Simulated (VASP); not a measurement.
# Ga2AsN (an interface model) in VASP: a series of runs

The runs below take Ga2AsN (an interface model) through electrostatic potential, relaxation of cell and atoms, with PBE.

Everything below comes from runs of VASP 6.6.1. Logs are shortened: lines on timing, memory, paths and dates and some standing lists are left out, and cuts for length are marked.

## 1. Starting point

The cell holds a interface, 16 atoms: a = 3.626 Å, b = 5.129 Å, c = 14.787 Å, α = 90.00°, β = 90.00°, γ = 90.00°.

## 2. Electrostatic potential, PBE

File INCAR:

```
SYSTEM = Ga2AsN
PREC = Accurate ; ENCUT = 520
EDIFF = 1E-7 ; ISMEAR = 0
SIGMA = 0.05 ; LREAL = .FALSE.
LASPH = .TRUE. ; NELM = 60
ALGO = Fast ; ISIF = 2
LWAVE = .FALSE. ; LCHARG = .TRUE.
GGA = PE ; LVHAR = .TRUE.
KPAR = 8
```

File KPOINTS:

```
Automatic mesh
0
G
  7 5 2
  0 0 0
```

File POSCAR:

```
Ga2AsN
1.0
    3.6264619407      0.0000000000      0.0000000000
    0.0000000000      5.1285916600      0.0000000000
    0.0000000000      0.0000000000     14.7870664488
Ga As N
8 4 4
Direct
    0.0000000000      0.0000000000      0.0000000000
    0.5000000000      0.5000000000      0.1577156363
    0.0000000000      0.0000000000      0.3154312725
    0.5000000000      0.5000000000      0.4731469088
    0.0000000000      0.0000000000      0.6308625451
    0.5000000000      0.5000000000      0.7231469088
    0.0000000000      0.0000000000      0.8154312725
    0.5000000000      0.5000000000      0.9077156363
    0.0000000000      0.2500000000      0.1577156363
    0.5000000000      0.7500000000      0.0000000000
    0.0000000000      0.2500000000      0.4731469088
    0.5000000000      0.7500000000      0.3154312725
    0.0000000000      0.2500000000      0.7231469088
    0.5000000000      0.7500000000      0.6308625451
    0.0000000000      0.2500000000      0.9077156363
    0.5000000000      0.7500000000      0.8154312725
```

Potentials or basis: VASP PAW PBE potentials, release 64 (Ga_d, As, N).

Started as:

```bash
cat potpaw_PBE.64/Ga_d/POTCAR potpaw_PBE.64/As/POTCAR potpaw_PBE.64/N/POTCAR > POTCAR
mpirun -np 8 vasp_std > vasp.out
```

OUTCAR:

```text
SYSTEM = Ga2AsN
   PREC = Accurate
   ENCUT = 520
   EDIFF = 1E-7
   ISMEAR = 0
   LREAL = .FALSE.
   LASPH = .TRUE.
   NELM = 60
   ISIF = 2
   GGA = PE

 ion  position               nearest neighbor table
   1  0.000  0.000  0.000-  15 1.87  10 2.22  10 2.22   9 2.66   7 2.73
   2  0.500  0.500  0.158-   9 2.22   9 2.22  12 2.66  10 2.66
   3  0.000  0.000  0.315-  12 2.22  12 2.22   9 2.66  11 2.66
   4  0.500  0.500  0.473-  11 2.22  11 2.22  12 2.66
   5  0.000  0.000  0.631-  13 1.87  14 2.22  14 2.22  11 2.66   7 2.73
   6  0.500  0.500  0.723-  14 1.87  16 1.87  13 2.22  13 2.22   8 2.73
   7  0.000  0.000  0.815-  13 1.87  15 1.87  16 2.22  16 2.22   5 2.73   1 2.73
   8  0.500  0.500  0.908-  10 1.87  16 1.87  15 2.22  15 2.22   6 2.73
   9  0.000  0.250  0.158-   2 2.22   2 2.22   3 2.66   1 2.66
  10  0.500  0.750  0.000-   8 1.87   1 2.22   1 2.22   2 2.66
  11  0.000  0.250  0.473-   4 2.22   4 2.22   3 2.66   5 2.66
  12  0.500  0.750  0.315-   3 2.22   3 2.22   2 2.66   4 2.66
  13  0.000  0.250  0.723-   5 1.87   7 1.87   6 2.22   6 2.22
  14  0.500  0.750  0.631-   6 1.87   5 2.22   5 2.22
  15  0.000  0.250  0.908-   1 1.87   7 1.87   8 2.22   8 2.22
  16  0.500  0.750  0.815-   6 1.87   8 1.87   7 2.22   7 2.22

  LATTYP: Found a simple orthorhombic cell.
 ALAT       =     3.6264619407
 B/A-ratio  =     1.4142135624
 C/A-ratio  =     4.0775462946

  Lattice vectors:

 A1 = (   3.6264619407,   0.0000000000,   0.0000000000)
 A2 = (   0.0000000000,   5.1285916600,   0.0000000000)
 A3 = (   0.0000000000,   0.0000000000,  14.7870664488)

Analysis of symmetry for initial positions (statically):
=====================================================================
 Subroutine PRICEL returns:
 Original cell was already a primitive cell.

 Routine SETGRP: Setting up the symmetry group for a
 simple orthorhombic supercell.

 Subroutine GETGRP returns: Found  2 space group operations
 (whereof  2 operations were pure point group operations)
 out of a pool of  8 trial point group operations.

The static configuration has the point symmetry C_1h.

Analysis of symmetry for dynamics (positions and initial velocities):
=====================================================================
 Subroutine PRICEL returns:
 Original cell was already a primitive cell.

 Routine SETGRP: Setting up the symmetry group for a
 simple orthorhombic supercell.

 Subroutine GETGRP returns: Found  2 space group operations
[... 137 lines left out ...]
   ISYM   =      2    0-nonsym 1-usesym 2-fastsym
   POTIM  = 0.5000    time-step for ionic-motion
   TEBEG  =    0.0;   TEEND  =   0.0 temperature during run
   PSTRESS=    0.0 pullay stress
   NELECT =     144.0000    total number of electrons
   NUPDOWN=      -1.0000    fix difference up-down
   EMIN   =  10.00;   EMAX   =-10.00  energy-range for DOS
   EFERMI =   0.00;   METHOD = LEGACY
   ISMEAR =     0;   SIGMA  =   0.05  broadening in eV -4-tet -1-fermi 0-gaus
   EFERMI_NEDOS =   21; number of points for ismear=-14 and -15
   IALGO  =     68    algorithm
   IMIX   =      4    mixing-type and parameters
     AMIX     =   0.40;   BMIX     =  1.00
     AMIX_MAG =   1.60;   BMIX_MAG =  1.00
  volume/ion in A,a.u.               =      17.19       116.00
  Fermi-wavevector in a.u.,A,eV,Ry     =   1.319495  2.493485 23.688672  1.741068
  Thomas-Fermi vector in A             =   2.449389
   LORBIT       =      0    0 simple, 1 ext, 2 COOP (PROOUT), +10 PAW based schemes
   GGA     = PE    functional components
   LHFCALC =     F    Hartree Fock is set to
   AEXX    =    0.0000 exact exchange contribution
   IVDW    =     0    specifies the selected vdW correction
   LEPSILON=     F    determine dielectric tensor
   LRPA    =     F    only Hartree local field effects (RPA)
 non-spin polarized calculation
 RMM-DIIS sequential band-by-band and
 Gauss-broadening in eV      SIGMA  =   0.05
  energy-cutoff  :      520.00
  volume of cell :      275.02
 maximum number of plane-waves:      7450
 NGX is ok and might be reduce to    28
   NGX = 13   NGY = 19   NGZ = 55

 number of electron     143.9999987 magnetization

 Free energy of the ion-electron system (eV)
  ---------------------------------------------------
  ext. energy  EPLUGINS =         0.00000000
  ---------------------------------------------------
  free energy    TOTEN  =       -70.45169832 eV

  energy without entropy =      -70.45046305  energy(sigma->0) =      -70.45108069

 E-fermi :   4.6347     XC(G=0): -10.2634

 val. band max:        4.6183966777   @ k =   0.1429   0.0000   0.0000
 cond. band min:       4.8846887349   @ k =   0.0000   0.0000   0.5000
 fundamental gap:      0.2662920572
 Fermi energy:         4.6347351323

 k-point     1 :       0.0000    0.0000    0.0000
  band No.  band energies     occupation
      1     -12.0522      2.00000
      2     -11.7936      2.00000
      3     -11.6692      2.00000
      4     -11.5688      2.00000
      5     -11.0161      2.00000
      6     -10.9926      2.00000
[... 2077 lines left out ...]
     83       9.0619      0.00000
     84       9.4092      0.00000
 [bands above 84 left out]

------------------------ aborting loop because EDIFF is reached ----------------------------------------

  FORCE on cell =-STRESS in cart. coord.  units (eV):
  Direction    XX          YY          ZZ          XY          YZ          ZX
  --------------------------------------------------------------------------------------
  -------------------------------------------------------------------------------------
  Total       16.5999373     18.0240252     27.4241270      0.0000000     10.9688388      0.0000000
  in kB       96.7060755    105.0023689    159.7644406      0.0000000     63.9010458      0.0000000
  external PRESSURE =     120.4909617 kB  Pullay stress =       0.0000000 kB

 VOLUME and BASIS-vectors are now :
 -----------------------------------------------------------------------------
  energy-cutoff  :      520.00
  volume of cell :      275.02
      direct lattice vectors                 reciprocal lattice vectors
     3.626461941  0.000000000  0.000000000     0.275750860  0.000000000  0.000000000
     0.000000000  5.128591660  0.000000000     0.000000000  0.194985303  0.000000000
     0.000000000  0.000000000 14.787066449     0.000000000  0.000000000  0.067626666

 POSITION                                       TOTAL-FORCE (eV/Angst)
 -----------------------------------------------------------------------------------
      0.00000      0.00000      0.00000         0.000000      2.696688      2.117913
      1.81323      2.56430      2.33215         0.000000      2.806381      0.055731
      0.00000      0.00000      4.66430         0.000000      2.667773     -0.109499
      1.81323      2.56430      6.99645         0.000000      3.078030      0.557796
      0.00000      0.00000      9.32861         0.000000     -2.127132     -2.191458
      1.81323      2.56430     10.69322         0.000000     -1.306093     -1.804262
[... 8 lines left out ...]
      0.00000      1.28215     13.42245         0.000000      1.841170      0.592783
      1.81323      3.84644     12.05784         0.000000      1.691664     -0.209291
 -----------------------------------------------------------------------------------
    total drift:                                0.000000     -0.000817      0.000351

  FREE ENERGIE OF THE ION-ELECTRON SYSTEM (eV)
  ---------------------------------------------------
  free  energy   TOTEN  =       -70.4516983207 eV

  energy  without entropy=      -70.4504630519  energy(sigma->0) =      -70.45108069
```

OSZICAR:

```text
N       E                     dE             d eps       ncg     rms          rms(c)
DAV:   1     0.181633099531E+04    0.18163E+04   -0.61691E+04  4666   0.269E+03
DAV:   2     0.378107817522E+03   -0.14382E+04   -0.13723E+04  4160   0.793E+02
DAV:   3    -0.302181795484E+02   -0.40833E+03   -0.38461E+03  5266   0.255E+02
[... 15 lines left out ...]
RMM:  19    -0.704516974185E+02   -0.10319E-05   -0.97499E-06  4469   0.406E-03    0.394E-04
RMM:  20    -0.704516978823E+02   -0.46385E-06   -0.49470E-06  4138   0.281E-03    0.462E-04
RMM:  21    -0.704516981308E+02   -0.24846E-06   -0.22202E-06  3816   0.183E-03    0.358E-04
RMM:  22    -0.704516982622E+02   -0.13143E-06   -0.11556E-06  3577   0.131E-03    0.137E-04
RMM:  23    -0.704516983207E+02   -0.58481E-07   -0.54284E-07  3430   0.980E-04
   1 F= -.70451698E+02 E0= -.70451081E+02  d E =-.123527E-02
```

It took 3.3 min on 8 MPI ranks of AMD EPYC 7R13 (Zen 3), shared host; peak memory 0.61 GiB.

Results:

```yaml
Free_energy: -70.4517 eV
Pressure: 12.0 GPa
Largest_force: 13.705 eV/Å
Band_gap_on_the_k_mesh: none (metal or under the smearing width)
```

Forces in eV/Å, atoms in the order of the input:
```
Ga    0.000   2.697   2.118
Ga    0.000   2.806   0.056
Ga    0.000   2.668  -0.109
Ga    0.000   3.078   0.558
Ga    0.000  -2.127  -2.191
Ga    0.000  -1.306  -1.804
Ga    0.000  -1.454  -0.242
Ga    0.000 -10.732  -8.103
As    0.000  -2.881   0.209
As    0.000   6.062  12.292
As    0.000  -2.744   0.136
As    0.000  -2.645   0.113
N     0.000   1.650  -0.876
N     0.000   1.395  -2.538
N     0.000   1.841   0.593
N     0.000   1.692  -0.209
```

Levels at points of the mesh, in eV from the Fermi level:
```
           k point  band 70  band 71  band 72  band 73  band 74  band 75
(0.00, 0.00, 0.00)    -0.60    -0.41    -0.06    -0.02     0.82     1.53
(0.00, 0.00, 0.50)    -0.61    -0.56    -0.06     0.25     1.05     1.28
```

## 3. Relaxation of cell and atoms, PBE

File INCAR:

```
PREC = Accurate
ENCUT = 600
EDIFF = 1E-6
ISMEAR = 0
SIGMA = 0.05
LREAL = False
LASPH = True
NELM = 60
ALGO = Normal
ISIF = 3
LWAVE = False
LCHARG = False
GGA = PE
IBRION = 2
NSW = 40
EDIFFG = -0.02
LATTICE_CONSTRAINTS = .FALSE. .FALSE. .TRUE.
KPAR = 8
```

File KPOINTS:

```
Automatic mesh
0
Gamma
  7 5 2
```

POSCAR is that of step 2.

Potentials or basis: VASP PAW PBE potentials, release 64 (Ga_d, As, N).

Started as:

```bash
cat potpaw_PBE.64/Ga_d/POTCAR potpaw_PBE.64/As/POTCAR potpaw_PBE.64/N/POTCAR > POTCAR
mpirun -np 8 vasp_std > vasp.out
```

Wall time 52 min (8 MPI ranks of Intel Xeon Platinum 8488C (Sapphire Rapids), shared host); peak memory 0.79 GiB.

It converged, with:

* Free energy: -77.5549 eV
* Relaxed volume: 17.33 Å³/atom
* Relaxed cell: a = 3.626 Å, b = 5.129 Å, c = 14.905 Å, α = 90.00°, β = 90.00°, γ = 90.00°
* Space group after relaxing (to 0.05 Å): Pmn2_1 (No. 31)
* Energy gained by relaxing: 443.6 meV/atom
* Ionic steps: 32
* Pressure after relaxing: -1.3 GPa
* Largest force after relaxing: 0.019 eV/Å
* Band gap on the k mesh: none (metal or under the smearing width)

Forces in eV/Å, atoms in the order of the input:
```
Ga   0.000  0.008  0.007
Ga   0.000  0.008 -0.006
Ga   0.000  0.005  0.010
Ga   0.000  0.008  0.001
Ga   0.000 -0.006 -0.018
Ga   0.000 -0.003 -0.008
Ga   0.000 -0.001  0.004
Ga   0.000 -0.008  0.007
As   0.000  0.002  0.008
As   0.000  0.001 -0.007
As   0.000 -0.001 -0.004
As   0.000 -0.002 -0.001
N    0.000  0.001  0.010
N    0.000  0.001  0.011
N    0.000 -0.009 -0.004
N    0.000 -0.003 -0.009
```

Stress tensor (GPa, compression positive):
```
-1.02  0.00  0.00
 0.00 -3.00  0.00
 0.00  0.00  0.00
```

Step by step:
| step | energy change (eV) | largest force (eV/Å) | pressure (GPa) | volume (Å³) |
| --- | --- | --- | --- | --- |
| 1 | 0.0000 | 13.7054 | 11.98 | 275.02 |
| 2 | -3.3152 | 2.9872 | -2.81 | 297.66 |
| 3 | -4.3356 | 3.7296 | 0.98 | 286.06 |
| 4 | -5.6287 | 1.4868 | -2.46 | 286.56 |
| 5 | -5.6960 | 1.6339 | -3.18 | 286.71 |
| 6 | -6.0956 | 1.0641 | -3.45 | 285.07 |
| 7 | -6.1675 | 1.4323 | -3.36 | 283.98 |
| 8 | -6.5268 | 1.2324 | -2.59 | 281.15 |
| 9 | -6.7024 | 1.5868 | -0.21 | 275.88 |
| 10 | -6.7457 | 1.0726 | -1.40 | 278.04 |
| 11 | -6.7549 | 1.0520 | -1.14 | 277.47 |
| 12 | -6.9935 | 0.5037 | -1.51 | 278.45 |
| 13 | -6.9964 | 0.5724 | -1.52 | 278.58 |
| 14 | -7.0515 | 0.3338 | -1.36 | 277.51 |
| 15 | -7.0519 | 0.3160 | -1.33 | 277.42 |
| 16 | -7.0703 | 0.1729 | -1.29 | 277.12 |
| 17 | -7.0712 | 0.1916 | -1.21 | 277.05 |
| 18 | -7.0801 | 0.1279 | -1.49 | 277.77 |
| 19 | -7.0808 | 0.1572 | -1.59 | 278.05 |
| 20 | -7.0882 | 0.0930 | -1.44 | 277.52 |
| 21 | -7.0891 | 0.1155 | -1.31 | 277.27 |
| 22 | -7.0933 | 0.0796 | -1.27 | 277.13 |
| 23 | -7.0935 | 0.0896 | -1.27 | 277.11 |
| 24 | -7.0951 | 0.0540 | -1.37 | 277.35 |
| 25 | -7.0952 | 0.0593 | -1.41 | 277.37 |
| 26 | -7.0962 | 0.0357 | -1.30 | 277.21 |
| 27 | -7.0963 | 0.0454 | -1.31 | 277.16 |
| 28 | -7.0964 | 0.0657 | -1.28 | 277.07 |
| 29 | -7.0964 | 0.0547 | -1.34 | 277.12 |
| 30 | -7.0970 | 0.0269 | -1.36 | 277.22 |
| 31 | -7.0970 | 0.0257 | -1.35 | 277.22 |
| 32 | -7.0972 | 0.0189 | -1.34 | 277.22 |

Final structure:
```
CELL_PARAMETERS angstrom
3.62646 0.00000 0.00000
0.00000 5.12859 0.00000
0.00000 0.00000 14.90537
ATOMIC_POSITIONS crystal
Ga 0.00000 0.04742 0.01914
Ga 0.50000 0.54468 0.18574
Ga 0.00000 0.04502 0.32013
Ga 0.50000 0.54729 0.48654
Ga 0.00000 0.96359 0.60277
Ga 0.50000 0.47444 0.69980
Ga 0.00000 0.97462 0.80612
Ga 0.50000 0.46416 0.90322
As 0.00000 0.24763 0.17205
As 0.50000 0.74717 0.03696
As 0.00000 0.24691 0.46904
As 0.50000 0.74788 0.33369
N 0.00000 0.23072 0.70143
N 0.50000 0.74346 0.60013
N 0.00000 0.24405 0.90569
N 0.50000 0.73096 0.80446
```

Levels at points of the mesh, in eV from the Fermi level:
| k point | band 70 | band 71 | band 72 | band 73 | band 74 | band 75 |
| --- | --- | --- | --- | --- | --- | --- |
| (0.00, 0.00, 0.00) | -1.18 | -1.12 | -0.28 | 0.06 | 0.35 | 0.74 |
| (0.00, 0.00, 0.50) | -1.15 | -0.51 | -0.28 | 0.10 | 0.35 | 0.49 |

## 4. Electrostatic potential, PBE

This run uses another cell than the first one, of 17.33 Å³/atom, 1.008 times its volume.

File INCAR:

```
SYSTEM = Ga2AsN
PREC = Accurate
ENCUT = 520
EDIFF = 1E-6
ISMEAR = 0
SIGMA = 0.05
LREAL = .FALSE.
LASPH = .TRUE.
NELM = 60
ALGO = Normal
ISIF = 2
LWAVE = .FALSE.
LCHARG = .TRUE.
GGA = PE
LVHAR = .TRUE.
KPAR = 8
```

File KPOINTS:

```
regular mesh
0
G
  7 5 2
  0 0 0
```

File POSCAR:

```
Ga2AsN                                  
1.0
    3.6264619407      0.0000000000      0.0000000000
    0.0000000000      5.1285916600      0.0000000000
    0.0000000000      0.0000000000     14.9053728573
  Ga              As              N             
     8     4     4
Direct
     0.0000000000000000    0.0474177524702520    0.0191362427273331
     0.5000000000000000    0.5446808022610029    0.1857372765368941
     0.0000000000000000    0.0450190471210343    0.3201311954516178
     0.5000000000000000    0.5472885924982549    0.4865421518530071
     0.0000000000000000    0.9635933588780335    0.6027658807450972
     0.5000000000000000    0.4744411275994181    0.6998004536083237
     0.0000000000000000    0.9746192478611231    0.8061165910756951
     0.5000000000000000    0.4641617241069541    0.9032245961661676
     0.0000000000000000    0.2476286329068594    0.1720534510632547
     0.5000000000000000    0.7471715443258933    0.0369583919519062
     0.0000000000000000    0.2469143000124397    0.4690395120264024
     0.5000000000000000    0.7478771202991601    0.3336903767686996
     0.0000000000000000    0.2307210193274748    0.7014264844927952
     0.5000000000000000    0.7434613865942975    0.6001317666838252
     0.0000000000000000    0.2440490202919226    0.9056854567942811
     0.5000000000000000    0.7309553234458808    0.8044605326546779
```

Started as:

```bash
cat potpaw_PBE.64/Ga_d/POTCAR potpaw_PBE.64/As/POTCAR potpaw_PBE.64/N/POTCAR > POTCAR
mpirun -np 8 vasp_std > vasp.out
```

Wall time 2.1 min (8 MPI ranks of Intel Xeon Platinum 8488C (Sapphire Rapids), shared host); peak memory 0.62 GiB.

The run converged. Its results:

```yaml
Free_energy: -77.5505 eV
Pressure: -1.3 GPa
Largest_force: 0.019 eV/Å
Band_gap_on_the_k_mesh: none (metal or under the smearing width)
```

Forces on the atoms (eV/Å):
```
Ga   0.000  0.008  0.007
Ga   0.000  0.009 -0.006
Ga   0.000  0.006  0.010
Ga   0.000  0.009  0.001
Ga   0.000 -0.006 -0.018
Ga   0.000 -0.002 -0.007
Ga   0.000 -0.002  0.004
Ga   0.000 -0.009  0.007
As   0.000  0.002  0.007
As   0.000  0.001 -0.008
As   0.000 -0.001 -0.004
As   0.000 -0.002 -0.001
N    0.000  0.000  0.009
N    0.000  0.001  0.010
N    0.000 -0.010 -0.004
N    0.000 -0.004 -0.009
```

Stress tensor (GPa, compression positive):
```
-0.98  0.00  0.00
 0.00 -2.95  0.00
 0.00  0.00  0.04
```

Levels at points of the mesh, in eV from the Fermi level:
| k point | band 70 | band 71 | band 72 | band 73 | band 74 | band 75 |
| --- | --- | --- | --- | --- | --- | --- |
| (0.00, 0.00, 0.00) | -1.18 | -1.12 | -0.28 | 0.06 | 0.35 | 0.74 |
| (0.00, 0.00, 0.50) | -1.15 | -0.51 | -0.28 | 0.10 | 0.35 | 0.49 |

## 5. Overview

| task | cell | cutoff (eV) | gap on the mesh (eV) | pressure (GPa) | largest force (eV/Å) |
| --- | --- | --- | --- | --- | --- |
| electrostatic potential | Pm, 17.19 Å³/atom | 520 | none | 12.0 | 13.71 |
| relaxation of cell and atoms | relaxed | 600 | none | -1.3 | 0.02 |
| electrostatic potential | Pm, 17.33 Å³/atom | 520 | none | -1.3 | 0.02 |

Alike in all rows: level PBE; potentials or basis VASP PAW PBE potentials, release 64 (Ga_d, As, N); no spin polarisation; k mesh 7 × 5 × 2; smearing gaussian 0.05 eV.

Absolute energies hang on the potentials; compare differences alone.
